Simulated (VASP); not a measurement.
# RuSe (Pm-3m) in VASP: further runs

One crystal, RuSe, is run at these levels: PBE+U, PBEsol+U; tasks: single point.

Program: VASP 6.6.1. These are calculated values, not measurements. Logs are shortened: lines on timing, memory, paths and dates and some standing lists are left out, and cuts for length are marked.

### 1 The crystal as given

It takes space group Pm-3m (No. 221, cubic). Conventional cell: a = 3.188 Å, b = 3.188 Å, c = 3.188 Å, α = 90.00°, β = 90.00°, γ = 90.00°. Ru (site symmetry m-3m) is surrounded by 8 Se at 2.76 Å. Se (site symmetry m-3m) is surrounded by 8 Ru at 2.76 Å.

The cell comes from a database or a generator and needn't be the stable form of this composition.

### 2 Single point, PBE+U, collinear spin, ferromagnetic start

Input file INCAR:

```
ALGO = Normal
EDIFF = 1E-7
ENCUT = 520
GGA = PE
ISIF = 2
ISMEAR = 0
ISPIN = 2
LASPH = T
LCHARG = F
LDAU = T
LDAUJ = 0 0
LDAUL = 2 -1
LDAUPRINT = 1
LDAUTYPE = 2
LDAUU = 3 0
LMAXMIX = 4
LORBIT = 11
LREAL = F
LWAVE = F
MAGMOM = 1 0
NBANDS = 21
NELM = 80
NUPDOWN = 4
PREC = Accurate
SIGMA = 0.05
```

Input file KPOINTS:

```
k-points
0
Gamma
  6 6 6
```

Input file POSCAR:

```
RuSe
1.0
    3.1876923100      0.0000000000      0.0000000000
    0.0000000000      3.1876923100      0.0000000000
    0.0000000000      0.0000000000      3.1876923100
Ru Se
1 1
Direct
    0.0000000000      0.0000000000      0.0000000000
    0.5000000000      0.5000000000      0.5000000000
```

Potentials or basis: VASP PAW PBE potentials, release 64 (Ru_pv, Se).

Started as:

```
$ cat potpaw_PBE.64/Ru_pv/POTCAR potpaw_PBE.64/Se/POTCAR > POTCAR
$ mpirun -np 1 vasp_std > vasp.out
```

OUTCAR:

```text
EDIFF = 1E-7
   ENCUT = 520
   GGA = PE
   ISIF = 2
   ISMEAR = 0
   ISPIN = 2
   LASPH = T
   LORBIT = 11
   LREAL = F
   NELM = 80
   NUPDOWN = 4
   PREC = Accurate

 ion  position               nearest neighbor table
   1  0.000  0.000  0.000-   2 2.76   2 2.76   2 2.76   2 2.76   2 2.76   2 2.76   2 2.76   2 2.76

   2  0.500  0.500  0.500-   1 2.76   1 2.76   1 2.76   1 2.76   1 2.76   1 2.76   1 2.76   1 2.76

  LATTYP: Found a simple cubic cell.
 ALAT       =     3.1876923100

  Lattice vectors:

 A1 = (   3.1876923100,   0.0000000000,   0.0000000000)
 A2 = (   0.0000000000,   3.1876923100,   0.0000000000)
 A3 = (   0.0000000000,   0.0000000000,   3.1876923100)

Analysis of symmetry for initial positions (statically):
=====================================================================
 Subroutine PRICEL returns:
 Original cell was already a primitive cell.

 Routine SETGRP: Setting up the symmetry group for a
 simple cubic supercell.

 Subroutine GETGRP returns: Found 48 space group operations
 (whereof 48 operations were pure point group operations)
 out of a pool of 48 trial point group operations.

The static configuration has the point symmetry O_h .

Analysis of symmetry for dynamics (positions and initial velocities):
=====================================================================
 Subroutine PRICEL returns:
 Original cell was already a primitive cell.

 Routine SETGRP: Setting up the symmetry group for a
 simple cubic supercell.

 Subroutine GETGRP returns: Found 48 space group operations
 (whereof 48 operations were pure point group operations)
 out of a pool of 48 trial point group operations.

The dynamic configuration has the point symmetry O_h .

Analysis of structural, dynamic, and magnetic symmetry:
=====================================================================
 Subroutine PRICEL returns:
 Original cell was already a primitive cell.

 Routine SETGRP: Setting up the symmetry group for a
 simple cubic supercell.

 Subroutine GETGRP returns: Found 48 space group operations
 (whereof 48 operations were pure point group operations)
 out of a pool of 48 trial point group operations.

The overall configuration has the point symmetry O_h .

 Subroutine INISYM returns: Found 48 space group operations
 (whereof 48 operations are pure point group operations),
 and found     1 'primitive' translations

----------------------------------------------------------------------------------------

                                     Primitive cell

  volume of cell :      32.3914

  direct lattice vectors                    reciprocal lattice vectors
     3.187692310  0.000000000  0.000000000     0.313706563  0.000000000  0.000000000
     0.000000000  3.187692310  0.000000000     0.000000000  0.313706563  0.000000000
     0.000000000  0.000000000  3.187692310     0.000000000  0.000000000  0.313706563

  length of vectors
     3.187692310  3.187692310  3.187692310     0.313706563  0.313706563  0.313706563

  position of ions in fractional coordinates (direct lattice)
     0.000000000  0.000000000  0.000000000
     0.500000000  0.500000000  0.500000000

  ion indices of the primitive-cell ions
   primitive index   ion index
                 1           1
                 2           2

----------------------------------------------------------------------------------------

 KPOINTS: k-points

Automatic generation of k-mesh.
 Grid dimensions read from file:
 generate k-points for:    6    6    6

 Generating k-lattice:

  Cartesian coordinates                     Fractional coordinates (reciprocal lattice)
     0.052284427  0.000000000  0.000000000     0.166666667  0.000000000  0.000000000
     0.000000000  0.052284427  0.000000000     0.000000000  0.166666667  0.000000000
     0.000000000  0.000000000  0.052284427     0.000000000  0.000000000  0.166666667

  Length of vectors
     0.052284427  0.052284427  0.052284427

  Shift w.r.t. Gamma in fractional coordinates (k-lattice)
     0.000000000  0.000000000  0.000000000

 Subroutine IBZKPT returns following result:
 ===========================================

 Found     20 irreducible k-points:

 Following reciprocal coordinates:
            Coordinates               Weight
  0.000000  0.000000  0.000000      1.000000
  0.166667  0.000000  0.000000      6.000000
  0.333333  0.000000  0.000000      6.000000
  0.500000  0.000000  0.000000      3.000000
  0.166667  0.166667  0.000000     12.000000
  0.333333  0.166667  0.000000     24.000000
[... 12 lines left out ...]
  0.500000  0.500000  0.333333      6.000000
  0.500000  0.500000  0.500000      1.000000
   k-points           NKPTS =     20   k-points in BZ     NKDIM =     20   number of bands    NBANDS=     21
   number of dos      NEDOS =    301   number of ions     NIONS =      2
   total plane-waves  NPLWV =  13824
   dimension x,y,z NGX =    24 NGY =   24 NGZ =   24
   dimension x,y,z NGXF=    48 NGYF=   48 NGZF=   48
   ions per type =               1   1
   NGX,Y,Z   is equivalent  to a cutoff of  12.52, 12.52, 12.52 a.u.
   NGXF,Y,Z  is equivalent  to a cutoff of  25.03, 25.03, 25.03 a.u.
 SYSTEM =  unknown system
   PREC   = accura    normal or accurate (medium, high low for compatibility)
   ISTART =      0    job   : 0-new  1-cont  2-samecut
   ICHARG =      2    charge: 1-file 2-atom 10-const
   ISPIN  =      2    spin polarized calculation?
   LNONCOLLINEAR =      F non collinear calculations
   LSORBIT =      F    spin-orbit coupling
   LASPH  =      T    aspherical Exc in radial PAW
   ENCUT  =  520.0 eV  38.22 Ry    6.18 a.u.   5.93  5.93  5.93*2*pi/ulx,y,z
   NELM   =     80;   NELMIN=  2; NELMDL= -5     # of ELM steps
   EDIFF  = 0.1E-06   stopping-criterion for ELM
   LREAL  =      F    real-space projection
   EDIFFG = 0.1E-05   stopping-criterion for IOM
   NSW    =      0    number of steps for IOM
   IBRION =     -1    ionic relax: 0-MD 1-quasi-New 2-CG
   NFREE  =      0    steps in history (QN), initial steepest desc. (CG)
   ISIF   =      2    stress and relaxation
   ISYM   =      2    0-nonsym 1-usesym 2-fastsym
   POTIM  = 0.5000    time-step for ionic-motion
   TEBEG  =    0.0;   TEEND  =   0.0 temperature during run
   PSTRESS=    0.0 pullay stress
   NELECT =      20.0000    total number of electrons
   NUPDOWN=       4.0000    fix difference up-down
   EMIN   =  10.00;   EMAX   =-10.00  energy-range for DOS
   EFERMI =   0.00;   METHOD = LEGACY
   ISMEAR =     0;   SIGMA  =   0.05  broadening in eV -4-tet -1-fermi 0-gaus
   EFERMI_NEDOS =   21; number of points for ismear=-14 and -15
   IALGO  =     38    algorithm
   IMIX   =      4    mixing-type and parameters
     AMIX     =   0.40;   BMIX     =  1.00
     AMIX_MAG =   1.60;   BMIX_MAG =  1.00
  volume/ion in A,a.u.               =      16.20       109.29
  Fermi-wavevector in a.u.,A,eV,Ry     =   1.394040  2.634353 26.440832  1.943346
  Thomas-Fermi vector in A             =   2.517627
   LORBIT       =     11    0 simple, 1 ext, 2 COOP (PROOUT), +10 PAW based schemes
 LDA+U is selected, type is set to LDAUTYPE =  2
   angular momentum for each species LDAUL =     2   -1
   U (eV)           for each species LDAUU =   3.0  0.0
   J (eV)           for each species LDAUJ =   0.0  0.0
   GGA     = PE    functional components
   LHFCALC =     F    Hartree Fock is set to
   AEXX    =    0.0000 exact exchange contribution
   IVDW    =     0    specifies the selected vdW correction
   LEPSILON=     F    determine dielectric tensor
   LRPA    =     F    only Hartree local field effects (RPA)
 spin polarized calculation
 Gauss-broadening in eV      SIGMA  =   0.05
  energy-cutoff  :      520.00
  volume of cell :       32.39
 maximum number of plane-waves:       912
 NGX is ok and might be reduce to    24
   NGX = 11   NGY = 11   NGZ = 11

 number of electron      19.9999993 magnetization       4.8174288

 Free energy of the ion-electron system (eV)
  ---------------------------------------------------
  ext. energy  EPLUGINS =         0.00000000
  ---------------------------------------------------
  free energy    TOTEN  =        -5.75761112 eV

  energy without entropy =       -5.75498431  energy(sigma->0) =       -5.75629771

atom =   1  type =  1  l = 2

 onsite density matrix

spin component  1

  0.9137  0.0000 -0.0000  0.0000  0.0000
  0.0000  0.9137 -0.0000  0.0000  0.0000
 -0.0000 -0.0000  0.8827 -0.0000  0.0000
  0.0000  0.0000 -0.0000  0.9137  0.0000
  0.0000  0.0000  0.0000  0.0000  0.8827

spin component  2

  0.2009 -0.0000  0.0000 -0.0000 -0.0000
 -0.0000  0.2009  0.0000 -0.0000 -0.0000
  0.0000  0.0000  0.3926  0.0000  0.0000
 -0.0000 -0.0000  0.0000  0.2009  0.0000
 -0.0000 -0.0000  0.0000  0.0000  0.3926

 occupancies and eigenvectors

  o =  0.2009  v =  0.0000  0.0000  0.0000  0.0000  0.0000  0.9979  0.0482 -0.0000  0.0430  0.0000      0.0000  0.0000  0.0000  0.0000  0.0000  0.0000  0.0000  0.0000  0.0000  0.0000
  o =  0.2009  v =  0.0000  0.0000  0.0000  0.0000  0.0000  0.0585 -0.9563  0.0000 -0.2866 -0.0000      0.0000  0.0000  0.0000  0.0000  0.0000  0.0000  0.0000  0.0000  0.0000  0.0000
  o =  0.2009  v =  0.0000  0.0000  0.0000  0.0000  0.0000  0.0273  0.2885  0.0000 -0.9571  0.0000      0.0000  0.0000  0.0000  0.0000  0.0000  0.0000  0.0000  0.0000  0.0000  0.0000
  o =  0.3926  v =  0.0000  0.0000  0.0000  0.0000  0.0000  0.0000  0.0000  0.0025 -0.0000 -1.0000      0.0000  0.0000  0.0000  0.0000  0.0000  0.0000  0.0000  0.0000  0.0000  0.0000
  o =  0.3926  v =  0.0000  0.0000  0.0000  0.0000  0.0000 -0.0000 -0.0000 -1.0000 -0.0000 -0.0025      0.0000  0.0000  0.0000  0.0000  0.0000  0.0000  0.0000  0.0000  0.0000  0.0000
  o =  0.8827  v =  0.0000 -0.0000  0.9999 -0.0000 -0.0121  0.0000  0.0000  0.0000  0.0000  0.0000      0.0000  0.0000  0.0000  0.0000  0.0000  0.0000  0.0000  0.0000  0.0000  0.0000
  o =  0.8827  v =  0.0000 -0.0000  0.0121  0.0000  0.9999  0.0000  0.0000  0.0000  0.0000  0.0000      0.0000  0.0000  0.0000  0.0000  0.0000  0.0000  0.0000  0.0000  0.0000  0.0000
  o =  0.9137  v =  0.0000  0.5254 -0.0000 -0.8509  0.0000  0.0000  0.0000  0.0000  0.0000  0.0000      0.0000  0.0000  0.0000  0.0000  0.0000  0.0000  0.0000  0.0000  0.0000  0.0000
  o =  0.9137  v =  0.0000 -0.8509 -0.0000 -0.5254 -0.0000  0.0000  0.0000  0.0000  0.0000  0.0000      0.0000  0.0000  0.0000  0.0000  0.0000  0.0000  0.0000  0.0000  0.0000  0.0000
  o =  0.9137  v =  1.0000  0.0000  0.0000  0.0000  0.0000  0.0000  0.0000  0.0000  0.0000  0.0000      0.0000  0.0000  0.0000  0.0000  0.0000  0.0000  0.0000  0.0000  0.0000  0.0000

 number of electron      19.9999993 magnetization       4.0000031

 Free energy of the ion-electron system (eV)
  ---------------------------------------------------
  ext. energy  EPLUGINS =         0.00000000
  ---------------------------------------------------
  free energy    TOTEN  =        -7.35275356 eV

  energy without entropy =       -7.35051866  energy(sigma->0) =       -7.35163611

 E-fermi :   8.9980     XC(G=0): -12.2500

 val. band max:       11.4438474711   @ k =   0.5000   0.5000   0.1667
 cond. band min:       8.9985447019   @ k =   0.3333   0.3333   0.3333
 fundamental gap:     -2.4453027693
 Fermi energy:        11.4446017050

 spin component 1

 k-point     1 :       0.0000    0.0000    0.0000
  band No.  band energies     occupation
      1     -34.9112      1.00000
      2     -34.9112      1.00000
      3     -34.9112      1.00000
      4      -6.1414      1.00000
      5       3.7815      1.00000
      6       3.7815      1.00000
[... 469 lines left out ...]
     20      31.8349      0.00000
     21      31.8349      0.00000
 Fermi energy:         8.9980211308

 spin component 2

 k-point     1 :       0.0000    0.0000    0.0000
  band No.  band energies     occupation
      1     -32.4378      1.00000
      2     -32.4378      1.00000
      3     -32.4378      1.00000
      4      -5.5398      1.00000
      5       6.5339      1.00000
      6       6.5339      1.00000
[... 469 lines left out ...]
     20      32.4565      0.00000
     21      32.4565      0.00000

------------------------ aborting loop because EDIFF is reached ----------------------------------------

  FORCE on cell =-STRESS in cart. coord.  units (eV):
  Direction    XX          YY          ZZ          XY          YZ          ZX
  --------------------------------------------------------------------------------------
  -------------------------------------------------------------------------------------
  Total        5.6853978      5.6853978      5.6853978      0.0000000      0.0000000     -0.0000000
  in kB      281.2174433    281.2174433    281.2174433      0.0000000      0.0000000     -0.0000000
  external PRESSURE =     281.2174433 kB  Pullay stress =       0.0000000 kB

 VOLUME and BASIS-vectors are now :
 -----------------------------------------------------------------------------
  energy-cutoff  :      520.00
  volume of cell :       32.39
      direct lattice vectors                 reciprocal lattice vectors
     3.187692310  0.000000000  0.000000000     0.313706563  0.000000000  0.000000000
     0.000000000  3.187692310  0.000000000     0.000000000  0.313706563  0.000000000
     0.000000000  0.000000000  3.187692310     0.000000000  0.000000000  0.313706563

 POSITION                                       TOTAL-FORCE (eV/Angst)
 -----------------------------------------------------------------------------------
      0.00000      0.00000      0.00000         0.000000      0.000000      0.000000
      1.59385      1.59385      1.59385         0.000000      0.000000      0.000000
 -----------------------------------------------------------------------------------
    total drift:                                0.000000      0.000000      0.000000

  FREE ENERGIE OF THE ION-ELECTRON SYSTEM (eV)
  ---------------------------------------------------
  free  energy   TOTEN  =        -7.3527535583 eV

  energy  without entropy=       -7.3505186642  energy(sigma->0) =       -7.35163611

 total charge

# of ion       s       p       d       tot
------------------------------------------
    1        0.251   6.170   5.854  12.275
    2        1.474   2.411   0.073   3.958
--------------------------------------------------
tot          1.725   8.580   5.928  16.233

 magnetization (x)

# of ion       s       p       d       tot
------------------------------------------
    1        0.032   0.041   3.108   3.182
    2        0.064   0.446   0.019   0.530
--------------------------------------------------
tot          0.096   0.487   3.128   3.712
```

It took 16 s on 1 thread of Intel Xeon Platinum 8559C (Emerald Rapids), shared host; peak memory 0.15 GiB.

Results:

* Free energy: -7.3528 eV
* Pressure: 28.1 GPa
* Net moment: 4.00 μB per cell
* Site moments: Ru +3.18; Se +0.53 μB
* Valence electrons inside the program's atomic spheres: Ru 12.28; Se 3.96

Eigenvalues of the final occupation matrices:
| site | spin | trace | eigenvalues |
| --- | --- | --- | --- |
| site 1 d | 1 | 4.51 | 0.88 0.88 0.91 0.91 0.91 |
| site 1 d | 2 | 1.39 | 0.20 0.20 0.20 0.39 0.39 |

Caveat: the moment is held away from its start; the pressure on the cell as given is tens of GPa; the total moment is fixed, so each spin has its own Fermi level. The state reached can hang on the start; a lower one may exist.

### 3 Single point, PBEsol+U, collinear spin, ferromagnetic start

Input file INCAR:

```
SYSTEM = RuSe
ALGO     = Fast           ! electronic algorithm
EDIFF    = 1E-6           ! SCF threshold, eV
ENCUT    = 520            ! plane-wave cutoff, eV
GGA      = PS             ! functional
ISIF     = 2              ! what is computed and relaxed
ISMEAR   = 0              ! smearing method
ISPIN    = 2              ! spin polarisation
LASPH    = .True.         ! aspherical terms in the spheres
LCHARG   = .True.         ! write CHGCAR
LDAU     = .True.         ! DFT+U
LDAUJ    = 0 0          
LDAUL    = 2 -1           ! shell
LDAUPRINT= 1            
LDAUTYPE = 2            
LDAUU    = 7 0            ! U, eV
LELF     = .True.         ! ELF
LMAXMIX  = 4              ! l up to which the mixer works
LORBIT   = 11             ! projections on sites
LREAL    = .False.        ! projectors in reciprocal space
LVHAR    = .True.       
LWAVE    = .False.        ! write WAVECAR
MAGMOM   = 1 0            ! initial moments
NBANDS   = 21             ! bands
NELM     = 100            ! most SCF steps
PREC     = Accurate       ! precision mode
SIGMA    = 0.05           ! smearing width, eV
```

Input file KPOINTS:

```
k-points
0
Gamma
  6 6 6
  0 0 0
```

POSCAR is that of step 2.

Potentials or basis: VASP PAW PBE potentials, release 64 (Ru_pv, Se).

Started as:

```
$ cat potpaw_PBE.64/Ru_pv/POTCAR potpaw_PBE.64/Se/POTCAR > POTCAR
$ mpirun -np 1 vasp_std > vasp.out
```

Run time: 3.1 min. Hardware: 1 thread of AMD EPYC 7R43 (Zen 3), shared host; peak memory 0.13 GiB.

It converged, with:

- Free energy: -5.9124 eV
- Pressure: -1.0 GPa
- Band gap on the k mesh: none (metal or under the smearing width)
- Net moment: 1.86 μB per cell
- Site moments: Ru +1.89; Se -0.03 μB
- Valence electrons inside the program's atomic spheres: Ru 12.58; Se 3.74

Levels at points of the mesh, in eV from the Fermi level:
Spin up:
| k point | band 7 | band 8 | band 9 | band 10 | band 11 | band 12 | band 13 | band 14 | band 15 | band 16 |
| --- | --- | --- | --- | --- | --- | --- | --- | --- | --- | --- |
| (0.00, 0.00, 0.00) | -2.53 | -2.53 | -2.53 | -1.60 | -1.60 | -1.60 | 2.25 | 7.94 | 7.94 | 11.45 |
| (0.50, 0.00, 0.00) | -4.73 | -4.73 | -2.43 | -2.39 | 2.17 | 2.17 | 5.28 | 6.09 | 8.70 | 8.70 |
| (0.50, 0.50, 0.00) | -5.46 | -3.43 | -3.43 | -2.75 | -2.37 | 0.03 | 2.14 | 10.10 | 10.10 | 10.25 |
| (0.50, 0.50, 0.50) | -7.61 | -2.70 | -2.70 | 1.51 | 1.51 | 1.51 | 2.47 | 2.47 | 2.47 | 8.04 |
Spin down:
| k point | band 5 | band 6 | band 7 | band 8 | band 9 | band 10 | band 11 | band 12 | band 13 | band 14 |
| --- | --- | --- | --- | --- | --- | --- | --- | --- | --- | --- |
| (0.00, 0.00, 0.00) | -1.63 | -1.63 | -1.63 | -1.07 | -1.07 | -0.58 | -0.58 | -0.58 | 2.78 | 9.66 |
| (0.50, 0.00, 0.00) | -8.04 | -3.61 | -3.61 | -0.39 | 0.01 | 3.00 | 3.00 | 3.70 | 5.61 | 6.05 |
| (0.50, 0.50, 0.00) | -5.93 | -5.93 | -1.65 | -1.65 | -1.52 | -0.68 | -0.03 | 4.06 | 5.20 | 10.48 |
| (0.50, 0.50, 0.50) | -6.98 | -6.98 | -6.98 | 2.78 | 2.78 | 2.78 | 2.87 | 2.87 | 2.87 | 4.15 |

Eigenvalues of the final occupation matrices:
```tsv
site	spin	trace	eigenvalues
site 1 d	1	4.07	0.77 0.77 0.77 0.88 0.88
site 1 d	2	2.18	0.16 0.16 0.62 0.62 0.62
```

Caveat: the PAW data sets were made with another functional, which shifts forces and pressure a little. The state reached can hang on the start; a lower one may exist.

(Continued in part 2 of 2.)
